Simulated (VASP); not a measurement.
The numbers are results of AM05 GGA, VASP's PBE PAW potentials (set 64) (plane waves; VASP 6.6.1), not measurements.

A VASP calculation is set up with these files.

**INCAR**
```
SYSTEM = TlCl
PREC = Accurate
ENCUT = 520
EDIFF = 1E-7
NELM = 100
ALGO = Normal
LREAL = .FALSE.
LASPH = .TRUE.
ISMEAR = 0
SIGMA = 0.05
GGA = AM
LMAXMIX = 4
LWAVE = .FALSE.
LCHARG = .FALSE.
ISIF = 2
```

File POSCAR:
```
TlCl
1
    3.7415606937     0.0000000000     0.0000000000
    0.0000000000     3.7415606937     0.0000000000
    0.0000000000     0.0000000000     3.7415606937
Tl Cl
1 1
Direct
  0.0000000000   0.0000000000   0.0000000000
  0.5000000000   0.5000000000   0.5000000000
```

**KPOINTS**
```
Automatic mesh
0
Gamma
7 7 7
0 0 0
```

POTCAR, in this order: Tl_d Cl (PBE.64 set). Program: vasp_std.

The resulting files:

File OSZICAR:
```
       N       E                     dE             d eps       ncg     rms          rms(c)
DAV:   1     0.102032417955E+03    0.10203E+03   -0.10337E+04   576   0.128E+03
DAV:   2    -0.218214935840E+01   -0.10421E+03   -0.10179E+03   710   0.263E+02
DAV:   3    -0.622439540946E+01   -0.40422E+01   -0.40366E+01   638   0.471E+01
DAV:   4    -0.625461736757E+01   -0.30222E-01   -0.30220E-01   662   0.479E+00
DAV:   5    -0.625503425415E+01   -0.41689E-03   -0.41688E-03   662   0.549E-01    0.375E+00
DAV:   6    -0.597895659160E+01    0.27608E+00   -0.56517E-01   626   0.466E+00    0.231E+00
DAV:   7    -0.596085960285E+01    0.18097E-01   -0.11135E-01   596   0.186E+00    0.127E+00
DAV:   8    -0.596020436959E+01    0.65523E-03   -0.15579E-02   638   0.105E+00    0.192E-01
DAV:   9    -0.595996467759E+01    0.23969E-03   -0.12320E-03   662   0.236E-01    0.777E-02
DAV:  10    -0.596008636695E+01   -0.12169E-03   -0.32470E-04   590   0.118E-01    0.243E-02
DAV:  11    -0.596008025722E+01    0.61097E-05   -0.22703E-05   662   0.389E-02    0.114E-02
DAV:  12    -0.596008039143E+01   -0.13421E-06   -0.33799E-06   596   0.154E-02    0.307E-03
DAV:  13    -0.596008046834E+01   -0.76910E-07   -0.17801E-07   596   0.351E-03
   1 F= -.59600805E+01 E0= -.59600805E+01  d E =-.817864E-18
```

### OUTCAR
```
------------------------ aborting loop because EDIFF is reached ----------------------------------------
  FORCE on cell =-STRESS in cart. coord.  units (eV):
  Direction    XX          YY          ZZ          XY          YZ          ZX
  --------------------------------------------------------------------------------------
  Total        0.5752658      0.5752658      0.5752658      0.0000000      0.0000000     -0.0000000
  in kB       17.5962752     17.5962752     17.5962752      0.0000000      0.0000000     -0.0000000
  external PRESSURE =      17.5962752 kB  Pullay stress =       0.0000000 kB
  volume of cell :       52.38
      direct lattice vectors                 reciprocal lattice vectors
     3.741560694  0.000000000  0.000000000     0.267268149  0.000000000  0.000000000
     0.000000000  3.741560694  0.000000000     0.000000000  0.267268149  0.000000000
     0.000000000  0.000000000  3.741560694     0.000000000  0.000000000  0.267268149
  FREE ENERGIE OF THE ION-ELECTRON SYSTEM (eV)
  ---------------------------------------------------
  free  energy   TOTEN  =        -5.9600804683 eV

  energy  without entropy=       -5.9600804683  energy(sigma->0) =       -5.96008047
```
(Selected blocks of OUTCAR.)

### OUTCAR
```
 val. band max:        3.3124408116   @ k =   0.4286   0.0000   0.0000

 cond. band min:       5.7081477638   @ k =   0.4286   0.0000   0.0000


 Fermi energy:         3.6041320981

 k-point     1 :       0.0000    0.0000    0.0000
  band No.  band energies     occupation
      1     -10.6759      2.00000
      2      -6.5982      2.00000
      3      -6.5982      2.00000
      4      -6.2956      2.00000
      5      -6.2956      2.00000
      6      -6.2956      2.00000
      7      -1.2582      2.00000
      8       1.6520      2.00000
      9       1.6520      2.00000
     10       1.6520      2.00000
     11      11.0994      0.00000
     12      11.0994      0.00000
     13      11.5937      0.00000
     14      11.5937      0.00000

 k-point     2 :       0.1429    0.0000    0.0000
  band No.  band energies     occupation
      1     -10.6183      2.00000
      2      -6.5945      2.00000
      3      -6.5579      2.00000
      4      -6.3161      2.00000
      5      -6.3161      2.00000
      6      -6.2938      2.00000
      7      -1.5153      2.00000
      8       1.7428      2.00000
      9       1.7428      2.00000
     10       1.8763      2.00000
     11       9.5561      0.00000
     12      11.2147      0.00000
     13      11.2928      0.00000
     14      11.2928      0.00000

 k-point     3 :       0.2857    0.0000    0.0000
  band No.  band energies     occupation
      1     -10.4824      2.00000
      2      -6.5861      2.00000
      3      -6.4721      2.00000
      4      -6.3613      2.00000
      5      -6.3613      2.00000
      6      -6.2897      2.00000
      7      -2.0263      2.00000
      8       1.9567      2.00000
      9       1.9567      2.00000
     10       2.4789      2.00000
     11       7.4357      0.00000
     12      10.6331      0.00000
     13      10.6331      0.00000
     14      11.5299      0.00000

 k-point     4 :       0.4286    0.0000    0.0000
  band No.  band energies     occupation
...
```

Unless said otherwise, spin-orbit coupling is left out, though it shifts the bands of the heavy elements here.

The compound is TlCl in the CsCl type structure. This cell is one point of a volume scan, at 0.94 of the reference volume.
